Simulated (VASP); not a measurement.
Set up this calculation in VASP 6.6.1, as the native input.

```yaml
Task: single point
Functional: PBE0(alpha)
Potentials_or_basis: VASP PAW PBE potentials, release 64 (Hf_pv, Ge_d)
Cutoff: 520 eV
k_mesh: 4 × 4 × 4
Occupations: fermi-dirac, width 0.05 eV
Spin: no spin polarisation
Share_of_exact_exchange: 0.15
Grid_for_exact_exchange_PRECFOCK: Fast
Exchange_at_q_=_0: truncated
Further_INCAR_settings: ALGO = Normal; EDIFF = 1e-06; NBANDS = 19
```

HfGe:

```
CELL_PARAMETERS angstrom
3.21967 0.00000 0.00000
0.00000 3.21967 0.00000
0.00000 0.00000 4.10843
ATOMIC_POSITIONS crystal
Hf 0.50000 0.50000 0.00000
Ge 0.00000 0.00000 0.00000
```

The cell was built by a generator and needn't be a form met in nature.

The input as run:

POSCAR

```
HfGe
1.0
    3.2196660000      0.0000000000      0.0000000000
    0.0000000000      3.2196660000      0.0000000000
    0.0000000000      0.0000000000      4.1084277000
Hf Ge
1 1
Direct
    0.5000000000      0.5000000000      0.0000000000
    0.0000000000      0.0000000000      0.0000000000
```

INCAR.step1

```
ALGO     = Normal         # electronic algorithm
EDIFF    = 1E-5           # SCF threshold, eV
ENCUT    = 520            # plane-wave cutoff, eV
GGA      = PE             # functional
ISIF     = 2              # what is computed and relaxed
ISMEAR   = -1             # smearing method
LASPH    = T              # aspherical terms in the spheres
LCHARG   = F              # write CHGCAR
LREAL    = F              # projectors in reciprocal space
LWAVE    = T              # write WAVECAR
NBANDS   = 19             # bands
NELM     = 60             # most SCF steps
PREC     = Accurate       # precision mode
SIGMA    = 0.05           # smearing width, eV
```

INCAR.step2

```
AEXX     = 0.15           # exact-exchange fraction
ALGO     = Normal         # electronic algorithm
EDIFF    = 1E-6           # SCF threshold, eV
ENCUT    = 520            # plane-wave cutoff, eV
GGA      = PE             # functional
HFRCUT   = -1           
ISIF     = 2              # what is computed and relaxed
ISMEAR   = -1             # smearing method
ISTART   = 1            
LASPH    = T              # aspherical terms in the spheres
LCHARG   = F              # write CHGCAR
LHFCALC  = T              # exact exchange
LREAL    = F              # projectors in reciprocal space
LWAVE    = F              # write WAVECAR
NBANDS   = 19             # bands
NELM     = 60             # most SCF steps
PREC     = Accurate       # precision mode
PRECFOCK = Fast         
SIGMA    = 0.05           # smearing width, eV
```

KPOINTS

```
k-points
0
Gamma
  4 4 4
```

Potentials or basis: VASP PAW PBE potentials, release 64 (Hf_pv, Ge_d).

Command:

```sh
$ cat potpaw_PBE.64/Hf_pv/POTCAR potpaw_PBE.64/Ge_d/POTCAR > POTCAR
$ cp INCAR.step1 INCAR
$ mpirun -np 1 vasp_std > vasp.out
$ cp INCAR.step2 INCAR
$ mpirun -np 1 vasp_std > vasp.out
```

Results of the run:

```
Pressure               : 60.0 GPa
Band gap on the k mesh : none (metal or under the smearing width)
```

Caveat: the k mesh is coarse (spacing up to 0.49 Å⁻¹), so the values aren't converged, least of all with exact exchange; the pressure on the cell as given is tens of GPa; the PAW data sets were made with another functional, which shifts forces and pressure a little.

Wall time 23 min on 1 thread of AMD EPYC 7571 (shared host), peak memory 0.13 GiB.
